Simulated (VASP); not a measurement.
Level of theory: PBEsol GGA, VASP's PBE PAW potentials (set 64) (plane waves; VASP).

Input for VASP

File KPOINTS:
```
k-points along high-symmetry lines
8
Line-mode
Reciprocal
  0.000000   0.000000   0.000000 ! GAMMA
  0.500000   0.500000   0.000000 ! Y

  0.500000   0.500000   0.000000 ! Y
  0.654162   0.345838   0.000000 ! F_0

  0.345838  -0.345838   0.000000 ! DELTA_0
  0.000000   0.000000   0.000000 ! GAMMA

  0.000000   0.000000   0.000000 ! GAMMA
  0.000000   0.000000  -0.500000 ! Z

  0.000000   0.000000  -0.500000 ! Z
  0.345838  -0.345838  -0.500000 ! B_0

  0.654162   0.345838  -0.500000 ! G_0
  0.500000   0.500000  -0.500000 ! T

  0.500000   0.500000  -0.500000 ! T
  0.500000   0.500000   0.000000 ! Y

  0.000000   0.000000   0.000000 ! GAMMA
  0.500000   0.000000   0.000000 ! S

  0.500000   0.000000   0.000000 ! S
  0.500000   0.000000  -0.500000 ! R

  0.500000   0.000000  -0.500000 ! R
  0.000000   0.000000  -0.500000 ! Z

  0.000000   0.000000  -0.500000 ! Z
  0.500000   0.500000  -0.500000 ! T
```

### INCAR
```
# general
SYSTEM = Si2N2O
PREC   = Accurate
ENCUT  = 520
LREAL  = F   # projection in real space or not
LASPH  = T   # aspherical one-centre terms
ICHARG = 11   # fixed density

# electronic loop
EDIFF  = 1E-7
NELM   = 100
ALGO   = Normal   # blocked Davidson

# smearing
ISMEAR = 0
SIGMA  = 0.05

# functional
GGA    = PS   # PBEsol

# output
LWAVE  = F
LCHARG = F
LORBIT = 11
```

File POSCAR:
```
Si2N2O
1.0
  4.4664876614  -2.7622574279   0.0000000000
  4.4664876614   2.7622574279   0.0000000000
  0.0000000000   0.0000000000   4.8698489225
Si N O
4 4 2
direct
  0.3273963547   0.0266096114   0.7291641187
  0.6726036453   0.9733903886   0.2291641187
  0.9733903886   0.6726036453   0.7291641187
  0.0266096114   0.3273963547   0.2291641187
  0.3429056238   0.0956767559   0.3846104970
  0.6570943762   0.9043232441   0.8846104970
  0.9043232441   0.6570943762   0.3846104970
  0.0956767559   0.3429056238   0.8846104970
  0.2093262987   0.7906737013   0.7797207685
  0.7906737013   0.2093262987   0.2797207685
```

POTCAR, in this order: Si N O (PBE.64 set). Program: vasp_std. Read from the step before: CHGCAR.

Output

File OSZICAR:
```
       N       E                     dE             d eps       ncg     rms          rms(c)
DAV:   1     0.243852214517E+03    0.24385E+03   -0.23749E+04  5280   0.146E+03
DAV:   2    -0.662017129775E+02   -0.31005E+03   -0.29807E+03  7092   0.294E+02
DAV:   3    -0.844038269724E+02   -0.18202E+02   -0.18090E+02  6336   0.789E+01
DAV:   4    -0.847579575556E+02   -0.35413E+00   -0.35309E+00  6730   0.115E+01
DAV:   5    -0.847656806893E+02   -0.77231E-02   -0.77197E-02  6152   0.162E+00
DAV:   6    -0.847659739623E+02   -0.29327E-03   -0.29323E-03  6978   0.280E-01
DAV:   7    -0.847659788761E+02   -0.49138E-05   -0.49139E-05  6226   0.409E-02
DAV:   8    -0.847659790643E+02   -0.18814E-06   -0.18812E-06  6250   0.699E-03
DAV:   9    -0.847659790710E+02   -0.67012E-08   -0.67212E-08  4460   0.138E-03
   1 F= -.84765979E+02 E0= -.84765979E+02  d E =-.193760E-14
```

**OUTCAR**
```
 val. band max:        3.8804415242   @ k =   0.0000   0.0000   0.0000

 cond. band min:       8.8040971932   @ k =   0.0000   0.0000   0.0000



 k-point     1 :       0.0000    0.0000    0.0000
  band No.  band energies     occupation
      1     -15.4050      2.00000
      2     -14.8978      2.00000
      3     -12.2966      2.00000
      4     -10.5728      2.00000
      5     -10.3947      2.00000
      6     -10.3180      2.00000
      7      -5.2574      2.00000
      8      -4.9350      2.00000
      9      -4.4461      2.00000
     10      -2.2858      2.00000
     11      -1.7255      2.00000
     12      -1.6790      2.00000
     13      -1.3473      2.00000
     14      -0.5718      2.00000
     15      -0.1925      2.00000
     16       0.5000      2.00000
     17       0.8380      2.00000
     18       1.6489      2.00000
     19       1.8255      2.00000
     20       2.1532      2.00000
     21       2.1659      2.00000
     22       2.7907      2.00000
     23       3.0346      2.00000
     24       3.8804      2.00000
     25       8.8041      0.00000
     26      10.1755      0.00000
     27      10.2665      0.00000
     28      11.0627      0.00000
     29      11.6469      0.00000
     30      12.1750      0.00000

 k-point     2 :       0.0714    0.0714    0.0000
  band No.  band energies     occupation
      1     -15.3928      2.00000
      2     -14.8984      2.00000
      3     -12.3329      2.00000
      4     -10.5679      2.00000
      5     -10.4029      2.00000
      6     -10.3073      2.00000
      7      -5.1957      2.00000
      8      -4.9846      2.00000
      9      -4.3691      2.00000
     10      -2.3092      2.00000
     11      -1.7228      2.00000
     12      -1.6828      2.00000
     13      -1.3757      2.00000
     14      -0.6023      2.00000
     15      -0.1580      2.00000
     16       0.5380      2.00000
     17       0.8359      2.00000
     18       1.6195      2.00000
     19       1.7585      2.00000
...
```

The density is held fixed in this step, so its total energy and stress have no physical meaning.

The structure comes from a computed database's Si2N2O entry (Cmc2_1), a phase known from measurement. It was relaxed first.
